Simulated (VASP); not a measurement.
# GaGeO3 (R-3c) in VASP: notebook

The runs below take GaGeO3 through single point, with PBEsol, PBE.

Program: VASP 6.6.1. These are calculated values, not measurements. Logs are shortened: lines on timing, memory, paths and dates and some standing lists are left out, and cuts for length are marked.

### 1 The crystal as given

It takes space group R-3c (No. 167, trigonal). The conventional cell has a = 4.965 Å, b = 4.965 Å, c = 15.416 Å, α = 90.00°, β = 90.00°, γ = 120.00°. Ga (site symmetry -3) has 6 O at 2.16 Å as nearest neighbours. Ge (site symmetry 32) has 3 O at 1.50 Å as nearest neighbours. O (site symmetry 2) has 1 Ge at 1.50 Å as nearest neighbours.

The cell was built by a generator and needn't be a form met in nature.

### 2 Single point, PBEsol

The input, INCAR:

```
ALGO = Normal
EDIFF = 1E-6
ENCUT = 520
GGA = PS
ISIF = 2
ISMEAR = 0
LASPH = T
LCHARG = F
LREAL = F
LWAVE = F
NBANDS = 56
NELM = 60
PREC = Accurate
SIGMA = 0.0885
```

The input, KPOINTS:

```
k-points
0
Gamma
  4 4 4
```

The input, POSCAR:

```
GaGeO3
1.0
    2.4826130000      4.3000060000      0.0000000000
   -2.4826130000      4.3000060000      0.0000000000
    0.0000000000     -2.8666700000      5.1387510000
Ga Ge O
2 2 6
Direct
    0.0000000000      0.0000000000      0.0000000000
    0.5000000000      0.5000000000      0.5000000000
    0.2500000000      0.2500000000      0.7500000000
    0.7500000000      0.7500000000      0.2500000000
    0.5520100000      0.2500000000      0.7500000000
    0.9479900000      0.5520100000      0.7500000000
    0.2500000000      0.9479900000      0.7500000000
    0.4479900000      0.7500000000      0.2500000000
    0.0520100000      0.4479900000      0.2500000000
    0.7500000000      0.0520100000      0.2500000000
```

Potentials or basis: VASP PAW PBE potentials, release 64 (Ga_d, Ge_d, O).

Command:

```sh
$ cat potpaw_PBE.64/Ga_d/POTCAR potpaw_PBE.64/Ge_d/POTCAR potpaw_PBE.64/O/POTCAR > POTCAR
$ mpirun -np 1 vasp_std > vasp.out
```

OUTCAR:

```text
EDIFF = 1E-6
   ENCUT = 520
   GGA = PS
   ISIF = 2
   ISMEAR = 0
   LASPH = T
   LREAL = F
   NELM = 60
   PREC = Accurate

 ion  position               nearest neighbor table
   1  0.000  0.000  0.000-   7 2.16  10 2.16   9 2.16   6 2.16   5 2.16   8 2.16
   2  0.500  0.500  0.500-   5 2.16   8 2.16   6 2.16   9 2.16   7 2.16  10 2.16
   3  0.250  0.250  0.750-   5 1.50   7 1.50   6 1.50
   4  0.750  0.750  0.250-   8 1.50  10 1.50   9 1.50
   5  0.552  0.250  0.750-   3 1.50   2 2.16   1 2.16
   6  0.948  0.552  0.750-   3 1.50   2 2.16   1 2.16
   7  0.250  0.948  0.750-   3 1.50   1 2.16   2 2.16
   8  0.448  0.750  0.250-   4 1.50   2 2.16   1 2.16
   9  0.052  0.448  0.250-   4 1.50   2 2.16   1 2.16
  10  0.750  0.052  0.250-   4 1.50   1 2.16   2 2.16

  LATTYP: Found a trigonal (rhomboedric) cell.
 ALAT       =     5.8842655648
 COS(alpha) =     0.6439889184

  Lattice vectors:

 A1 = (   2.4826130000,   1.4333360000,   5.1387510000)
 A2 = (  -2.4826130000,   1.4333360000,   5.1387510000)
 A3 = (   0.0000000000,  -2.8666700000,   5.1387510000)

Analysis of symmetry for initial positions (statically):
=====================================================================
 Subroutine PRICEL returns:
 Original cell was already a primitive cell.

 Routine SETGRP: Setting up the symmetry group for a
 trigonal (rhombohedral) supercell.

 Subroutine GETGRP returns: Found 12 space group operations
 (whereof  6 operations were pure point group operations)
 out of a pool of 12 trial point group operations.

The static configuration has the point symmetry S_6 .
 The point group associated with its full space group is D_3d.

Analysis of symmetry for dynamics (positions and initial velocities):
=====================================================================
 Subroutine PRICEL returns:
 Original cell was already a primitive cell.

 Routine SETGRP: Setting up the symmetry group for a
 trigonal (rhombohedral) supercell.

 Subroutine GETGRP returns: Found 12 space group operations
 (whereof  6 operations were pure point group operations)
 out of a pool of 12 trial point group operations.

The dynamic configuration has the point symmetry S_6 .
 The point group associated with its full space group is D_3d.

 Subroutine INISYM returns: Found 12 space group operations
 (whereof  6 operations are pure point group operations),
 and found     1 'primitive' translations

----------------------------------------------------------------------------------------

                                     Primitive cell

  volume of cell :     109.7149

  direct lattice vectors                    reciprocal lattice vectors
     2.482613000  4.300006000  0.000000000     0.201400702  0.116278908  0.064866590
    -2.482613000  4.300006000  0.000000000    -0.201400702  0.116278908  0.064866590
     0.000000000 -2.866670000  5.138751000     0.000000000  0.000000000  0.194599816

  length of vectors
     4.965220932  4.965220932  5.884263652     0.241434673  0.241434673  0.194599816

  position of ions in fractional coordinates (direct lattice)
     0.000000000  0.000000000  0.000000000
     0.500000000  0.500000000  0.500000000
     0.250000000  0.250000000  0.750000000
     0.750000000  0.750000000  0.250000000
     0.552010000  0.250000000  0.750000000
     0.947990000  0.552010000  0.750000000
     0.250000000  0.947990000  0.750000000
     0.447990000  0.750000000  0.250000000
     0.052010000  0.447990000  0.250000000
     0.750000000  0.052010000  0.250000000

  ion indices of the primitive-cell ions
   primitive index   ion index
                 1           1
                 2           2
                 3           3
                 4           4
                 5           5
                 6           6
                 7           7
                 8           8
                 9           9
                10          10

----------------------------------------------------------------------------------------

 KPOINTS: k-points

Automatic generation of k-mesh.
 Grid dimensions read from file:
 generate k-points for:    4    4    4

 Generating k-lattice:

  Cartesian coordinates                     Fractional coordinates (reciprocal lattice)
     0.050350175  0.029069727  0.016216648     0.250000000  0.000000000  0.000000000
    -0.050350175  0.029069727  0.016216648     0.000000000  0.250000000  0.000000000
     0.000000000  0.000000000  0.048649954     0.000000000  0.000000000  0.250000000

  Length of vectors
     0.060358668  0.060358668  0.048649954

  Shift w.r.t. Gamma in fractional coordinates (k-lattice)
     0.000000000  0.000000000  0.000000000

 Subroutine IBZKPT returns following result:
 ===========================================

 Found     13 irreducible k-points:

 Following reciprocal coordinates:
            Coordinates               Weight
  0.000000  0.000000  0.000000      1.000000
  0.250000  0.000000 -0.000000      6.000000
  0.500000  0.000000 -0.000000      3.000000
  0.250000  0.250000 -0.000000      6.000000
  0.500000  0.250000 -0.000000     12.000000
 -0.250000  0.250000  0.000000      6.000000
  0.500000  0.500000 -0.000000      3.000000
  0.000000  0.000000  0.250000      2.000000
  0.250000  0.000000  0.250000      6.000000
  0.500000  0.000000  0.250000      6.000000
  0.250000  0.250000  0.250000      6.000000
  0.500000  0.250000  0.250000      6.000000
  0.000000  0.000000  0.500000      1.000000
   k-points           NKPTS =     13   k-points in BZ     NKDIM =     13   number of bands    NBANDS=     56
   number of dos      NEDOS =    301   number of ions     NIONS =     10
   total plane-waves  NPLWV =  76800
   dimension x,y,z NGX =    40 NGY =   40 NGZ =   48
   dimension x,y,z NGXF=    80 NGYF=   80 NGZF=   96
   ions per type =               2   2   6
   NGX,Y,Z   is equivalent  to a cutoff of  13.39, 13.39, 13.56 a.u.
   NGXF,Y,Z  is equivalent  to a cutoff of  26.79, 26.79, 27.12 a.u.
 SYSTEM =  unknown system
   PREC   = accura    normal or accurate (medium, high low for compatibility)
   ISTART =      0    job   : 0-new  1-cont  2-samecut
   ICHARG =      2    charge: 1-file 2-atom 10-const
   ISPIN  =      1    spin polarized calculation?
   LNONCOLLINEAR =      F non collinear calculations
   LSORBIT =      F    spin-orbit coupling
   LASPH  =      T    aspherical Exc in radial PAW
   ENCUT  =  520.0 eV  38.22 Ry    6.18 a.u.   9.23  9.23 10.94*2*pi/ulx,y,z
   NELM   =     60;   NELMIN=  2; NELMDL= -5     # of ELM steps
   EDIFF  = 0.1E-05   stopping-criterion for ELM
   LREAL  =      F    real-space projection
   EDIFFG = 0.1E-04   stopping-criterion for IOM
   NSW    =      0    number of steps for IOM
   IBRION =     -1    ionic relax: 0-MD 1-quasi-New 2-CG
   NFREE  =      0    steps in history (QN), initial steepest desc. (CG)
   ISIF   =      2    stress and relaxation
   ISYM   =      2    0-nonsym 1-usesym 2-fastsym
   POTIM  = 0.5000    time-step for ionic-motion
   TEBEG  =    0.0;   TEEND  =   0.0 temperature during run
   PSTRESS=    0.0 pullay stress
   NELECT =      90.0000    total number of electrons
   NUPDOWN=      -1.0000    fix difference up-down
   EMIN   =  10.00;   EMAX   =-10.00  energy-range for DOS
   EFERMI =   0.00;   METHOD = LEGACY
   ISMEAR =     0;   SIGMA  =   0.09  broadening in eV -4-tet -1-fermi 0-gaus
   EFERMI_NEDOS =   21; number of points for ismear=-14 and -15
   IALGO  =     38    algorithm
   IMIX   =      4    mixing-type and parameters
     AMIX     =   0.40;   BMIX     =  1.00
     AMIX_MAG =   1.60;   BMIX_MAG =  1.00
  volume/ion in A,a.u.               =      10.97        74.04
  Fermi-wavevector in a.u.,A,eV,Ry     =   1.532500  2.896005 31.954043  2.348556
  Thomas-Fermi vector in A             =   2.639697
   LORBIT       =      0    0 simple, 1 ext, 2 COOP (PROOUT), +10 PAW based schemes
   GGA     = PS    functional components
   LHFCALC =     F    Hartree Fock is set to
   AEXX    =    0.0000 exact exchange contribution
   IVDW    =     0    specifies the selected vdW correction
   LEPSILON=     F    determine dielectric tensor
   LRPA    =     F    only Hartree local field effects (RPA)
 non-spin polarized calculation
 Gauss-broadening in eV      SIGMA  =   0.09
  energy-cutoff  :      520.00
  volume of cell :      109.71
 maximum number of plane-waves:      2982
 NGX is ok and might be reduce to    40
   NGX = 19   NGY = 19   NGZ = 21

 number of electron      90.0000003 magnetization

 Free energy of the ion-electron system (eV)
  ---------------------------------------------------
  ext. energy  EPLUGINS =         0.00000000
  ---------------------------------------------------
  free energy    TOTEN  =       -52.18461237 eV

  energy without entropy =      -52.17145297  energy(sigma->0) =      -52.17803267

 E-fermi :   7.7793     XC(G=0): -11.6401

 val. band max:        7.6035550736   @ k =   0.5000   0.0000   0.2500
 cond. band min:       7.7878112523   @ k =   0.2500   0.2500   0.2500
 fundamental gap:      0.1842561786
 Fermi energy:         7.7793443865

 k-point     1 :       0.0000    0.0000    0.0000
  band No.  band energies     occupation
      1     -20.0124      2.00000
      2     -19.9762      2.00000
      3     -19.9270      2.00000
      4     -19.9270      2.00000
      5     -19.9233      2.00000
      6     -19.9232      2.00000
[... 48 lines left out ...]
     55      14.1919      0.00000
     56      15.0491      0.00000

 k-point     2 :       0.2500    0.0000   -0.0000
  band No.  band energies     occupation
      1     -19.9972      2.00000
      2     -19.9715      2.00000
      3     -19.9272      2.00000
      4     -19.9272      2.00000
      5     -19.9257      2.00000
      6     -19.9238      2.00000
[... 48 lines left out ...]
     55      13.9306      0.00000
     56      14.6582      0.00000
[... 588 lines left out ...]
     55      14.6259      0.00000
     56      14.6259      0.00000

 k-point    13 :       0.0000    0.0000    0.5000
  band No.  band energies     occupation
      1     -19.9934      2.00000
      2     -19.9934      2.00000
      3     -19.9251      2.00000
      4     -19.9251      2.00000
      5     -19.9251      2.00000
      6     -19.9251      2.00000
[... 48 lines left out ...]
     55      14.7481      0.00000
     56      14.7481      0.00000

------------------------ aborting loop because EDIFF is reached ----------------------------------------

  FORCE on cell =-STRESS in cart. coord.  units (eV):
  Direction    XX          YY          ZZ          XY          YZ          ZX
  --------------------------------------------------------------------------------------
  -------------------------------------------------------------------------------------
  Total       62.5253510     62.5251809      3.3411981      0.0000000      0.0000004      0.0000000
  in kB      913.0636728    913.0611878     48.7918356      0.0000000      0.0000063      0.0000000
  external PRESSURE =     624.9722321 kB  Pullay stress =       0.0000000 kB

 VOLUME and BASIS-vectors are now :
 -----------------------------------------------------------------------------
  energy-cutoff  :      520.00
  volume of cell :      109.71
      direct lattice vectors                 reciprocal lattice vectors
     2.482613000  4.300006000  0.000000000     0.201400702  0.116278908  0.064866590
    -2.482613000  4.300006000  0.000000000    -0.201400702  0.116278908  0.064866590
     0.000000000 -2.866670000  5.138751000     0.000000000  0.000000000  0.194599816

 POSITION                                       TOTAL-FORCE (eV/Angst)
 -----------------------------------------------------------------------------------
      0.00000      0.00000      0.00000         0.000000     -0.000000      0.000000
      0.00000      2.86667      2.56938         0.000000     -0.000000      0.000000
      0.00000      0.00000      3.85406         0.000000     -0.000000     -0.000000
      0.00000      5.73334      1.28469         0.000000     -0.000000      0.000000
      0.74977      1.29865      3.85406         6.306713     10.923532      0.000000
      0.98307      4.30001      3.85406       -12.613425     -0.000000     -0.000000
     -1.73284      3.00136      3.85406         6.306713    -10.923532     -0.000000
     -0.74977      4.43470      1.28469        -6.306713    -10.923532     -0.000000
     -0.98307      1.43334      1.28469        12.613425     -0.000000      0.000000
      1.73284      2.73198      1.28469        -6.306713     10.923532      0.000000
 -----------------------------------------------------------------------------------
    total drift:                                0.000000     -0.000000      0.000000

  FREE ENERGIE OF THE ION-ELECTRON SYSTEM (eV)
  ---------------------------------------------------
  free  energy   TOTEN  =       -52.1846123664 eV

  energy  without entropy=      -52.1714529677  energy(sigma->0) =      -52.17803267
```

It took 99 s on 1 thread of AMD EPYC 7R13 (Zen 3), shared host; peak memory 0.25 GiB.

Results:

| Property | Result |
| --- | --- |
| Free energy | -52.1846 eV |
| Pressure | 62.5 GPa |
| Largest force | 12.613 eV/Å |
| Band gap on the k mesh | none (metal or under the smearing width) |

Forces in eV/Å, atoms in the order of the input:
```
Ga    0.000   0.000   0.000
Ga    0.000   0.000   0.000
Ge    0.000   0.000   0.000
Ge    0.000   0.000   0.000
O     6.307  10.924   0.000
O   -12.613   0.000   0.000
O     6.307 -10.924   0.000
O    -6.307 -10.924   0.000
O    12.613   0.000   0.000
O    -6.307  10.924   0.000
```

Caveat: the k mesh is coarse (spacing up to 0.38 Å⁻¹), so the values aren't converged; the pressure on the cell as given is tens of GPa; the PAW data sets were made with another functional, which shifts forces and pressure a little.

(Part 1 of 2 ends here.)
